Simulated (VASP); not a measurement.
# LuAs (I-4m2) in VASP: single point with r2SCAN

Aim: the single point of LuAs with r2SCAN.

All numbers are computed with VASP 6.6.1; they aren't measurements. Logs are shortened: lines on timing, memory, paths and dates and some standing lists are left out, and cuts for length are marked.

**1. The cell of the first run**

The structure is tetragonal, space group I-4m2 (No. 119). Conventional cell: a = 4.462 Å, b = 4.462 Å, c = 5.964 Å, α = 90.00°, β = 90.00°, γ = 90.00°. Lu (site symmetry -4m2) has 4 As at 2.68 Å within 3.5 Å. Within 3.5 Å of As (site symmetry -4m2) lie 4 Lu at 2.68 Å.

**2. Single point, r2SCAN (uniaxial x strain -5.5%)**

Contents of POSCAR:

```
LuAs
1.0
    0.0000000000      3.1553796754      3.1553796754
    2.9818337933      0.0000000000      3.1553796754
    2.9818337933      3.1553796754      0.0000000000
Lu As
1 1
Direct
    0.0000000000      0.0000000000      0.0000000000
    0.2500000000      0.2500000000      0.2500000000
```

Contents of INCAR.step1:

```
SYSTEM = LuAs
  ALGO = Normal
  EDIFF = 1E-5
  ENCUT = 560
  GGA = PE
  GGA_COMPAT = .FALSE.
  ISMEAR = 0
  LASPH = .TRUE.
  LCHARG = .FALSE.
  LREAL = .FALSE.
  LWAVE = .TRUE.
  NBANDS = 27
  NELM = 120
  PREC = Accurate
  SIGMA = 0.01
```

Contents of INCAR.step2:

```
SYSTEM = LuAs
  ALGO = Normal
  EDIFF = 1E-6
  ENCUT = 560
  GGA_COMPAT = .FALSE.
  ISIF = 2
  ISMEAR = 0
  ISTART = 1
  LASPH = .TRUE.
  LCHARG = .TRUE.
  LELF = .TRUE.
  LMIXTAU = .TRUE.
  LREAL = .FALSE.
  LVHAR = .TRUE.
  LWAVE = .FALSE.
  METAGGA = R2SCAN
  NBANDS = 27
  NELM = 120
  PREC = Accurate
  SIGMA = 0.01
```

Contents of KPOINTS:

```
k-points
0
G
  8 8 8
  0 0 0
```

Potentials or basis: VASP PAW PBE potentials, release 64 (Lu, As_d).

On the command line:

```sh
$ cat potpaw_PBE.64/Lu/POTCAR potpaw_PBE.64/As_d/POTCAR > POTCAR
$ cp INCAR.step1 INCAR
$ mpirun -np 1 vasp_std > vasp.out
$ cp INCAR.step2 INCAR
$ mpirun -np 1 vasp_std > vasp.out
```

OUTCAR:

```text
SYSTEM = LuAs
   EDIFF = 1E-6
   ENCUT = 560
   ISIF = 2
   ISMEAR = 0
   ISTART = 1
   LASPH = .TRUE.
   LREAL = .FALSE.
   METAGGA = R2SCAN
   NELM = 120
   PREC = Accurate

 ion  position               nearest neighbor table
   1  0.000  0.000  0.000-   2 2.68   2 2.68   2 2.68   2 2.68
   2  0.250  0.250  0.250-   1 2.68   1 2.68   1 2.68   1 2.68

  LATTYP: Found a body centered tetragonal cell.
 ALAT       =     4.4623807314
 C/A-ratio  =     1.3364318165

  Lattice vectors:

 A1 = (  -2.9818337933,   0.0000000000,  -3.1553796754)
 A2 = (  -2.9818337933,   0.0000000000,   3.1553796754)
 A3 = (   2.9818337933,   3.1553796754,   0.0000000000)

Analysis of symmetry for initial positions (statically):
=====================================================================
 Subroutine PRICEL returns:
 Original cell was already a primitive cell.

 Routine SETGRP: Setting up the symmetry group for a
 body centered tetragonal supercell.

 Subroutine GETGRP returns: Found  8 space group operations
 (whereof  8 operations were pure point group operations)
 out of a pool of 16 trial point group operations.

The static configuration has the point symmetry D_2d.

Analysis of symmetry for dynamics (positions and initial velocities):
=====================================================================
 Subroutine PRICEL returns:
 Original cell was already a primitive cell.

 Routine SETGRP: Setting up the symmetry group for a
 body centered tetragonal supercell.

 Subroutine GETGRP returns: Found  8 space group operations
 (whereof  8 operations were pure point group operations)
 out of a pool of 16 trial point group operations.

The dynamic configuration has the point symmetry D_2d.

 Subroutine INISYM returns: Found  8 space group operations
 (whereof  8 operations are pure point group operations),
 and found     1 'primitive' translations

----------------------------------------------------------------------------------------

                                     Primitive cell

  volume of cell :      59.3768

  direct lattice vectors                    reciprocal lattice vectors
     0.000000000  3.155379675  3.155379675    -0.167682049  0.158459536  0.158459536
     2.981833793  0.000000000  3.155379675     0.167682049 -0.158459536  0.158459536
     2.981833793  3.155379675  0.000000000     0.167682049  0.158459536 -0.158459536

  length of vectors
     4.462380731  4.341399966  4.341399966     0.279885903  0.279885903  0.279885903

  position of ions in fractional coordinates (direct lattice)
     0.000000000  0.000000000  0.000000000
     0.250000000  0.250000000  0.250000000

  ion indices of the primitive-cell ions
   primitive index   ion index
                 1           1
                 2           2

----------------------------------------------------------------------------------------

 KPOINTS: k-points

Automatic generation of k-mesh.
 Grid dimensions read from file:
 generate k-points for:    8    8    8

 Generating k-lattice:

  Cartesian coordinates                     Fractional coordinates (reciprocal lattice)
    -0.020960256  0.019807442  0.019807442     0.125000000  0.000000000  0.000000000
     0.020960256 -0.019807442  0.019807442     0.000000000  0.125000000 -0.000000000
     0.020960256  0.019807442 -0.019807442     0.000000000 -0.000000000  0.125000000

  Length of vectors
     0.034985738  0.034985738  0.034985738

  Shift w.r.t. Gamma in fractional coordinates (k-lattice)
     0.000000000  0.000000000  0.000000000

 Subroutine IBZKPT returns following result:
 ===========================================

 Found     59 irreducible k-points:

 Following reciprocal coordinates:
            Coordinates               Weight
  0.000000  0.000000  0.000000      1.000000
  0.125000  0.000000  0.000000      8.000000
  0.250000  0.000000  0.000000      8.000000
  0.375000  0.000000  0.000000      8.000000
  0.500000  0.000000  0.000000      4.000000
  0.125000  0.125000  0.000000      4.000000
[... 16 lines left out ...]
  0.250000  0.125000  0.125000      4.000000
  0.375000  0.125000  0.125000      8.000000
 [... further k-points ...]
   k-points           NKPTS =     59   k-points in BZ     NKDIM =     59   number of bands    NBANDS=     27
   number of dos      NEDOS =    301   number of ions     NIONS =      2
   total plane-waves  NPLWV =  46656
   dimension x,y,z NGX =    36 NGY =   36 NGZ =   36
   dimension x,y,z NGXF=    72 NGYF=   72 NGZF=   72
   ions per type =               1   1
   NGX,Y,Z   is equivalent  to a cutoff of  13.41, 13.79, 13.79 a.u.
   NGXF,Y,Z  is equivalent  to a cutoff of  26.82, 27.57, 27.57 a.u.
 SYSTEM =  LuAs
   PREC   = accura    normal or accurate (medium, high low for compatibility)
   ISTART =      1    job   : 0-new  1-cont  2-samecut
   ICHARG =      0    charge: 1-file 2-atom 10-const
   ISPIN  =      1    spin polarized calculation?
   LNONCOLLINEAR =      F non collinear calculations
   LSORBIT =      F    spin-orbit coupling
   LASPH  =      T    aspherical Exc in radial PAW
   ENCUT  =  560.0 eV  41.16 Ry    6.42 a.u.   8.61  8.38  8.38*2*pi/ulx,y,z
   NELM   =    120;   NELMIN=  2; NELMDL=  0     # of ELM steps
   EDIFF  = 0.1E-05   stopping-criterion for ELM
   LREAL  =      F    real-space projection
   EDIFFG = 0.1E-04   stopping-criterion for IOM
   NSW    =      0    number of steps for IOM
   IBRION =     -1    ionic relax: 0-MD 1-quasi-New 2-CG
   NFREE  =      0    steps in history (QN), initial steepest desc. (CG)
   ISIF   =      2    stress and relaxation
   ISYM   =      2    0-nonsym 1-usesym 2-fastsym
   POTIM  = 0.5000    time-step for ionic-motion
   TEBEG  =    0.0;   TEEND  =   0.0 temperature during run
   PSTRESS=    0.0 pullay stress
   NELECT =      40.0000    total number of electrons
   NUPDOWN=      -1.0000    fix difference up-down
   EMIN   =  10.00;   EMAX   =-10.00  energy-range for DOS
   EFERMI =   0.00;   METHOD = LEGACY
   ISMEAR =     0;   SIGMA  =   0.01  broadening in eV -4-tet -1-fermi 0-gaus
   EFERMI_NEDOS =   21; number of points for ismear=-14 and -15
   IALGO  =     38    algorithm
   IMIX   =      4    mixing-type and parameters
     AMIX     =   0.40;   BMIX     =  1.00
     AMIX_MAG =   1.60;   BMIX_MAG =  1.00
  volume/ion in A,a.u.               =      29.69       200.35
  Fermi-wavevector in a.u.,A,eV,Ry     =   1.435123  2.711990 28.022279  2.059579
  Thomas-Fermi vector in A             =   2.554457
   LORBIT       =      0    0 simple, 1 ext, 2 COOP (PROOUT), +10 PAW based schemes
   METAGGA = R2SCAN    functional components
   LHFCALC =     F    Hartree Fock is set to
   AEXX    =    0.0000 exact exchange contribution
   IVDW    =     0    specifies the selected vdW correction
   LEPSILON=     F    determine dielectric tensor
   LRPA    =     F    only Hartree local field effects (RPA)
 non-spin polarized calculation
 Gauss-broadening in eV      SIGMA  =   0.01
  energy-cutoff  :      560.00
  volume of cell :       59.38
 maximum number of plane-waves:      1819
 NGX is ok and might be reduce to    36
   NGX = 17   NGY = 17   NGZ = 17

 number of electron      40.0000007 magnetization

 Free energy of the ion-electron system (eV)
  ---------------------------------------------------
  ext. energy  EPLUGINS =         0.00000000
  ---------------------------------------------------
  free energy    TOTEN  =       -55.10337593 eV

  energy without entropy =      -55.10337593  energy(sigma->0) =      -55.10337593

 E-fermi :   0.2525     XC(G=0): -10.1994

 val. band max:        0.2124529150   @ k =   0.5000   0.5000   0.0000
 cond. band min:       1.9560911183   @ k =   0.5000   0.5000   0.0000
 fundamental gap:      1.7436382033
 Fermi energy:         0.2524711666

 k-point     1 :       0.0000    0.0000    0.0000
  band No.  band energies     occupation
      1     -56.6579      2.00000
      2     -33.6198      2.00000
      3     -33.6183      2.00000
      4     -33.6183      2.00000
      5     -33.6027      2.00000
      6     -33.6025      2.00000
[... 19 lines left out ...]
     26       8.5948      0.00000
     27       9.8961      0.00000

 k-point     2 :       0.1250    0.0000    0.0000
  band No.  band energies     occupation
      1     -56.6578      2.00000
      2     -33.6195      2.00000
      3     -33.6181      2.00000
      4     -33.6178      2.00000
      5     -33.6027      2.00000
      6     -33.6025      2.00000
[... 19 lines left out ...]
     26       8.5328      0.00000
     27       9.1876      0.00000

 k-point     3 :       0.2500    0.0000    0.0000
  band No.  band energies     occupation
      1     -56.6574      2.00000
      2     -33.6190      2.00000
      3     -33.6177      2.00000
      4     -33.6163      2.00000
      5     -33.6027      2.00000
      6     -33.6026      2.00000
[... 19 lines left out ...]
     26       8.0311      0.00000
     27       8.5521      0.00000

 k-point     4 :       0.3750    0.0000    0.0000
  band No.  band energies     occupation
      1     -56.6570      2.00000
      2     -33.6185      2.00000
      3     -33.6173      2.00000
      4     -33.6147      2.00000
      5     -33.6027      2.00000
      6     -33.6026      2.00000
[... 19 lines left out ...]
     26       7.0359      0.00000
     27       9.5571      0.00000

 k-point     5 :       0.5000    0.0000    0.0000
  band No.  band energies     occupation
      1     -56.6568      2.00000
      2     -33.6183      2.00000
      3     -33.6171      2.00000
      4     -33.6140      2.00000
      5     -33.6027      2.00000
      6     -33.6026      2.00000
[... 19 lines left out ...]
     26       6.4871      0.00000
     27      10.9383      0.00000

 k-point     6 :       0.1250    0.1250    0.0000
  band No.  band energies     occupation
      1     -56.6577      2.00000
      2     -33.6196      2.00000
      3     -33.6179      2.00000
      4     -33.6177      2.00000
      5     -33.6028      2.00000
      6     -33.6025      2.00000
[... 444 lines left out ...]
      1     -56.6565      2.00000
      2     -33.6179      2.00000
      3     -33.6156      2.00000
      4     -33.6136      2.00000
      5     -33.6031      2.00000
      6     -33.6023      2.00000
[... 19 lines left out ...]
     26      10.0715      0.00000
     27      10.8839      0.00000

 k-point    22 :       0.0000    0.1250    0.1250
  band No.  band energies     occupation
      1     -56.6577      2.00000
      2     -33.6191      2.00000
      3     -33.6180      2.00000
      4     -33.6180      2.00000
      5     -33.6027      2.00000
      6     -33.6026      2.00000
[... 19 lines left out ...]
     26       8.6315      0.00000
     27       9.1237      0.00000

 k-point    23 :       0.2500    0.1250    0.1250
  band No.  band energies     occupation
      1     -56.6575      2.00000
      2     -33.6193      2.00000
      3     -33.6180      2.00000
      4     -33.6167      2.00000
      5     -33.6028      2.00000
      6     -33.6025      2.00000
[... 19 lines left out ...]
     26       8.8056      0.00000
     27       9.3403      0.00000

 k-point    24 :       0.3750    0.1250    0.1250
  band No.  band energies     occupation
      1     -56.6571      2.00000
      2     -33.6187      2.00000
      3     -33.6175      2.00000
      4     -33.6153      2.00000
      5     -33.6027      2.00000
      6     -33.6026      2.00000
[... 19 lines left out ...]
     26       8.1134      0.00000
     27       9.0231      0.00000

 [... further k-points ...]

------------------------ aborting loop because EDIFF is reached ----------------------------------------

  FORCE on cell =-STRESS in cart. coord.  units (eV):
  Direction    XX          YY          ZZ          XY          YZ          ZX
  --------------------------------------------------------------------------------------
  -------------------------------------------------------------------------------------
  Total        1.3626622      1.3768142      1.3768142      0.0000000      0.0000000     -0.0000000
  in kB       36.7690261     37.1508906     37.1508906      0.0000000      0.0000000     -0.0000000
  external PRESSURE =      37.0236024 kB  Pullay stress =       0.0000000 kB

 VOLUME and BASIS-vectors are now :
 -----------------------------------------------------------------------------
  energy-cutoff  :      560.00
  volume of cell :       59.38
      direct lattice vectors                 reciprocal lattice vectors
     0.000000000  3.155379675  3.155379675    -0.167682049  0.158459536  0.158459536
     2.981833793  0.000000000  3.155379675     0.167682049 -0.158459536  0.158459536
     2.981833793  3.155379675  0.000000000     0.167682049  0.158459536 -0.158459536

 POSITION                                       TOTAL-FORCE (eV/Angst)
 -----------------------------------------------------------------------------------
      0.00000      0.00000      0.00000         0.000000      0.000000      0.000000
      1.49092      1.57769      1.57769        -0.000000     -0.000000     -0.000000
 -----------------------------------------------------------------------------------
    total drift:                                0.000002      0.000000      0.000000

  FREE ENERGIE OF THE ION-ELECTRON SYSTEM (eV)
  ---------------------------------------------------
  free  energy   TOTEN  =       -55.1033759333 eV

  energy  without entropy=      -55.1033759333  energy(sigma->0) =      -55.10337593
```

Wall time 7.9 min (1 thread of AMD EPYC 7R43 (Zen 3), shared host); peak memory 0.26 GiB.

What came out:

| Item | Value |
| --- | --- |
| Free energy | -55.1034 eV |
| Pressure | 3.7 GPa |
| Band gap on the k mesh | 1.74 eV |

Caveat: the cell differs from its parent crystal (uniaxial x strain -5.5%); the cell stands under pressure; the structure was generated, so it needn't be the stable form of LuAs; the PAW data sets were made with another functional, which shifts forces and pressure a little; spin-orbit coupling is left out, which moves the levels of the heavy elements.
